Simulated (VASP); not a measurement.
Computed with PBE GGA + U (Dudarev), VASP's PBE PAW potentials (set 64) (plane waves; VASP).

VASP ran on this input.

File POSCAR:
```
TiSe
4.3158850
  1.0000000000   0.0000000000   0.0000000000
 -0.4999998841   0.8660253922   0.0000000000
  0.0000000000   0.0000000000   1.6377690786
Ti Se
2 2
direct
  0.6666670000   0.3333330000   0.0000000000
  0.3333330000   0.6666670000   0.5000000000
  0.6666670000   0.3333330000   0.6252000000
  0.3333330000   0.6666670000   0.1252000000
```

INCAR:
```
SYSTEM = TiSe
PREC = Accurate
ENCUT = 400
EDIFF = 1E-6
NELM = 100
ALGO = Normal
LREAL = .FALSE.
LASPH = .TRUE.
ISMEAR = 0
SIGMA = 0.05
GGA = PE
LMAXMIX = 2
LWAVE = .FALSE.
LCHARG = .FALSE.
ISIF = 2
LDAU = .TRUE.
LDAUTYPE = 2
LDAUL = 2 -1
LDAUU = 5.0 0
LDAUJ = 0 0
LDAUPRINT = 1
LORBIT = 10
```

File KPOINTS:
```
Automatic mesh
0
Gamma
6 6 3
0 0 0
```

POTCAR, in this order: Ti_sv Se (PBE.64 set). Program: vasp_std.

Output

### OSZICAR
```
       N       E                     dE             d eps       ncg     rms          rms(c)
DAV:   1     0.349865767975E+03    0.34987E+03   -0.15729E+04   648   0.138E+03
DAV:   2     0.274862254307E+02   -0.32238E+03   -0.31823E+03   638   0.421E+02
DAV:   3    -0.182680575923E+02   -0.45754E+02   -0.45576E+02  1074   0.138E+02
DAV:   4    -0.223592450552E+02   -0.40912E+01   -0.40819E+01   908   0.347E+01
DAV:   5    -0.227026538291E+02   -0.34341E+00   -0.34297E+00   872   0.779E+00    0.140E+01
DAV:   6    -0.171813207370E+02    0.55213E+01   -0.61525E+01   848   0.512E+01    0.558E+00
DAV:   7    -0.169701759566E+02    0.21114E+00   -0.57610E+00   866   0.174E+01    0.265E+00
DAV:   8    -0.170187860523E+02   -0.48610E-01   -0.34162E-01   808   0.321E+00    0.120E+00
DAV:   9    -0.170472074267E+02   -0.28421E-01   -0.10214E-01   916   0.187E+00    0.477E-01
DAV:  10    -0.170588037034E+02   -0.11596E-01   -0.41061E-02   896   0.619E-01    0.231E-01
DAV:  11    -0.170650181197E+02   -0.62144E-02   -0.27833E-02   822   0.421E-01    0.243E-01
DAV:  12    -0.170688921800E+02   -0.38741E-02   -0.21465E-02   808   0.337E-01    0.528E-01
DAV:  13    -0.170745259770E+02   -0.56338E-02   -0.22761E-02   804   0.365E-01    0.491E-01
DAV:  14    -0.170784985744E+02   -0.39726E-02   -0.19449E-02   898   0.235E-01    0.615E-01
DAV:  15    -0.170814260454E+02   -0.29275E-02   -0.15193E-02   780   0.180E-01    0.747E-01
DAV:  16    -0.170842461276E+02   -0.28201E-02   -0.12364E-02   760   0.192E-01    0.823E-01
DAV:  17    -0.170856764521E+02   -0.14303E-02   -0.91739E-03   886   0.162E-01    0.925E-01
DAV:  18    -0.170867461981E+02   -0.10697E-02   -0.70273E-03   766   0.124E-01    0.103E+00
DAV:  19    -0.170874300441E+02   -0.68385E-03   -0.57427E-03   760   0.122E-01    0.113E+00
DAV:  20    -0.170879832430E+02   -0.55320E-03   -0.50836E-03   772   0.110E-01    0.124E+00
DAV:  21    -0.170883129989E+02   -0.32976E-03   -0.46693E-03   760   0.107E-01    0.134E+00
DAV:  22    -0.170887962157E+02   -0.48322E-03   -0.45649E-03   682   0.104E-01    0.144E+00
DAV:  23    -0.170893895427E+02   -0.59333E-03   -0.45606E-03   732   0.106E-01    0.154E+00
DAV:  24    -0.170898828745E+02   -0.49333E-03   -0.45449E-03   676   0.107E-01    0.164E+00
DAV:  25    -0.170901604408E+02   -0.27757E-03   -0.43069E-03   754   0.108E-01    0.173E+00
DAV:  26    -0.170902602628E+02   -0.99822E-04   -0.37155E-03   660   0.980E-02    0.182E+00
DAV:  27    -0.170901231394E+02    0.13712E-03   -0.27281E-03   754   0.871E-02    0.188E+00
DAV:  28    -0.170898142822E+02    0.30886E-03   -0.16902E-03   666   0.673E-02    0.193E+00
DAV:  29    -0.170894353516E+02    0.37893E-03   -0.89347E-04   654   0.505E-02    0.197E+00
DAV:  30    -0.170890907857E+02    0.34457E-03   -0.43654E-04   666   0.367E-02    0.199E+00
DAV:  31    -0.170888030099E+02    0.28778E-03   -0.19957E-04   654   0.259E-02    0.201E+00
DAV:  32    -0.170886902593E+02    0.11275E-03   -0.88971E-05   680   0.210E-02    0.201E+00
DAV:  33    -0.170883536306E+02    0.33663E-03   -0.38231E-05   700   0.193E-02    0.203E+00
DAV:  34    -0.170889782839E+02   -0.62465E-03   -0.32194E-05   880   0.260E-02    0.202E+00
DAV:  35    -0.170888230227E+02    0.15526E-03   -0.39465E-05   866   0.397E-02    0.204E+00
DAV:  36    -0.170887384038E+02    0.84619E-04   -0.99733E-06   610   0.106E-02    0.205E+00
DAV:  37    -0.170882930696E+02    0.44533E-03   -0.24142E-06   512   0.958E-03    0.206E+00
DAV:  38    -0.170900110488E+02   -0.17180E-02   -0.99639E-05   872   0.754E-02    0.200E+00
DAV:  39    -0.170907485638E+02   -0.73752E-03   -0.67325E-05   884   0.553E-02    0.196E+00
DAV:  40    -0.170922785552E+02   -0.15300E-02   -0.17730E-04   884   0.965E-02    0.190E+00
DAV:  41    -0.170935480592E+02   -0.12695E-02   -0.23134E-04   904   0.106E-01    0.183E+00
DAV:  42    -0.170949484747E+02   -0.14004E-02   -0.26874E-04   890   0.113E-01    0.175E+00
DAV:  43    -0.170958441737E+02   -0.89570E-03   -0.19092E-04   912   0.903E-02    0.170E+00
DAV:  44    -0.170968056492E+02   -0.96148E-03   -0.18693E-04   890   0.932E-02    0.163E+00
DAV:  45    -0.170974771076E+02   -0.67146E-03   -0.14452E-04   912   0.791E-02    0.158E+00
DAV:  46    -0.170991033984E+02   -0.16263E-02   -0.55562E-04   878   0.173E-01    0.147E+00
DAV:  47    -0.171001893024E+02   -0.10859E-02   -0.40351E-04  1024   0.136E-01    0.138E+00
DAV:  48    -0.171018564383E+02   -0.16671E-02   -0.66405E-04   884   0.191E-01    0.125E+00
DAV:  49    -0.171032728551E+02   -0.14164E-02   -0.65435E-04  1018   0.181E-01    0.113E+00
DAV:  50    -0.171047909128E+02   -0.15181E-02   -0.80266E-04   884   0.209E-01    0.985E-01
DAV:  51    -0.171065241454E+02   -0.17332E-02   -0.11215E-03   906   0.244E-01    0.812E-01
DAV:  52    -0.171074778428E+02   -0.95370E-03   -0.51730E-04  1000   0.155E-01    0.701E-01
DAV:  53    -0.171082958739E+02   -0.81803E-03   -0.39599E-04   906   0.141E-01    0.595E-01
DAV:  54    -0.171088676615E+02   -0.57179E-03   -0.32033E-04  1000   0.122E-01    0.507E-01
DAV:  55    -0.171095875442E+02   -0.71988E-03   -0.60072E-04   878   0.180E-01    0.376E-01
DAV:  56    -0.171099101908E+02   -0.32265E-03   -0.24196E-04  1008   0.104E-01    0.302E-01
DAV:  57    -0.171099956016E+02   -0.85411E-04   -0.61572E-05   896   0.458E-02    0.270E-01
DAV:  58    -0.171101144303E+02   -0.11883E-03   -0.54311E-05   904   0.498E-02    0.233E-01
DAV:  59    -0.171102153899E+02   -0.10096E-03   -0.66360E-05   884   0.564E-02    0.193E-01
DAV:  60    -0.171102885943E+02   -0.73204E-04   -0.37494E-05   904   0.425E-02    0.162E-01
DAV:  61    -0.171103536180E+02   -0.65024E-04   -0.61720E-05   872   0.565E-02    0.122E-01
DAV:  62    -0.171103656488E+02   -0.12031E-04   -0.62701E-06   672   0.147E-02    0.115E-01
DAV:  63    -0.171103750438E+02   -0.93950E-05   -0.31718E-06   582   0.120E-02    0.108E-01
DAV:  64    -0.171104006797E+02   -0.25636E-04   -0.28415E-05   884   0.381E-02    0.819E-02
DAV:  65    -0.171104077570E+02   -0.70773E-05   -0.28433E-06   568   0.121E-02    0.757E-02
DAV:  66    -0.171104247016E+02   -0.16945E-04   -0.26318E-05   872   0.378E-02    0.502E-02
DAV:  67    -0.171104268973E+02   -0.21958E-05   -0.24849E-06   560   0.952E-03    0.462E-02
DAV:  68    -0.171104273472E+02   -0.44983E-06   -0.45620E-07   482   0.493E-03
   1 F= -.17110427E+02 E0= -.17104640E+02  d E =-.115752E-01
```

**OUTCAR**
```
------------------------ aborting loop because EDIFF is reached ----------------------------------------
  FORCE on cell =-STRESS in cart. coord.  units (eV):
  Direction    XX          YY          ZZ          XY          YZ          ZX
  --------------------------------------------------------------------------------------
  Total       -4.2652933     -4.2652932     -1.9698573     -0.0000006      0.0000000      0.0000000
  in kB      -59.9330801    -59.9330785    -27.6791317     -0.0000080      0.0000000      0.0000000
  external PRESSURE =     -49.1817634 kB  Pullay stress =       0.0000000 kB
  volume of cell :      114.02
      direct lattice vectors                 reciprocal lattice vectors
     4.315885000  0.000000000  0.000000000     0.231702189  0.133773292  0.000000000
    -2.157942000  3.737666000  0.000000000     0.000000000  0.267546645  0.000000000
     0.000000000  0.000000000  7.068423000     0.000000000  0.000000000  0.141474272
 POSITION                                       TOTAL-FORCE (eV/Angst)
 -----------------------------------------------------------------------------------
      2.15794      1.24589      0.00000         0.000000      0.000000      0.040783
     -0.00000      2.49178      3.53421        -0.000000     -0.000000      0.040783
      2.15794      1.24589      4.41918         0.000000      0.000000     -0.040783
     -0.00000      2.49178      0.88497        -0.000000      0.000000     -0.040783
 -----------------------------------------------------------------------------------
    total drift:                                0.000986     -0.000569      0.000722
  FREE ENERGIE OF THE ION-ELECTRON SYSTEM (eV)
  ---------------------------------------------------
  free  energy   TOTEN  =       -17.1104273472 eV

  energy  without entropy=      -17.0988521710  energy(sigma->0) =      -17.10463976

 total charge

# of ion       s       p       d       tot
------------------------------------------
    1        2.149   6.061   1.768   9.978
    2        2.149   6.061   1.768   9.978
    3        1.429   2.429   0.042   3.900
    4        1.429   2.429   0.042   3.900
--------------------------------------------------
tot          7.157  16.981   3.620  27.757
```
(Selected blocks of OUTCAR.)

### OUTCAR
```
 val. band max:        4.4878341042   @ k =   0.3333   0.1667   0.3333

 cond. band min:       4.5014760906   @ k =   0.1667   0.0000   0.3333


 Fermi energy:         4.4939852240

 k-point     1 :       0.0000    0.0000    0.0000
  band No.  band energies     occupation
      1     -54.5902      2.00000
      2     -54.5900      2.00000
      3     -30.9023      2.00000
      4     -30.8906      2.00000
      5     -30.7941      2.00000
      6     -30.7940      2.00000
      7     -30.7923      2.00000
      8     -30.7923      2.00000
      9      -9.8800      2.00000
     10      -9.4700      2.00000
     11      -1.0271      2.00000
     12       0.4512      2.00000
     13       0.4513      2.00000
     14       0.5797      2.00000
     15       0.5797      2.00000
     16       0.7076      2.00000
     17       4.4829      1.24538
     18       4.8490      0.00000
     19       4.8490      0.00000
     20       5.0192      0.00000
     21       5.0193      0.00000
     22       5.1089      0.00000

 k-point     2 :       0.1667    0.0000    0.0000
  band No.  band energies     occupation
      1     -54.5901      2.00000
      2     -54.5899      2.00000
      3     -30.9014      2.00000
      4     -30.8911      2.00000
      5     -30.7963      2.00000
      6     -30.7947      2.00000
      7     -30.7947      2.00000
      8     -30.7927      2.00000
      9      -9.7946      2.00000
     10      -9.4301      2.00000
     11      -0.8450      2.00000
     12       0.0272      2.00000
     13       0.2597      2.00000
     14       0.4534      2.00000
     15       0.5874      2.00000
     16       0.7262      2.00000
     17       4.2400      2.00000
     18       4.6366      0.00005
     19       4.8489      0.00000
     20       5.1300      0.00000
     21       5.2416      0.00000
     22       5.3473      0.00000

 k-point     3 :       0.3333    0.0000    0.0000
  band No.  band energies     occupation
      1     -54.5900      2.00000
...
```

The structure was generated: TiSe was put into the wurtzite type (P6_3mc), which need not be its known phase. The cell was not relaxed at this level. The run is not spin-polarised (VASP's default), so the Ti d electrons could form no moments. With this U a magnetic state is likely to lie lower, and the energy, forces and metallic bands here belong to the non-magnetic state only. The run is one of a series of settings (LDAU = .TRUE., LDAUJ = 0 0, LDAUL = 2 -1, LDAUTYPE = 2, LDAUU = 5.0 0, LMAXMIX = 2 against the base run), some of them coarse on purpose.
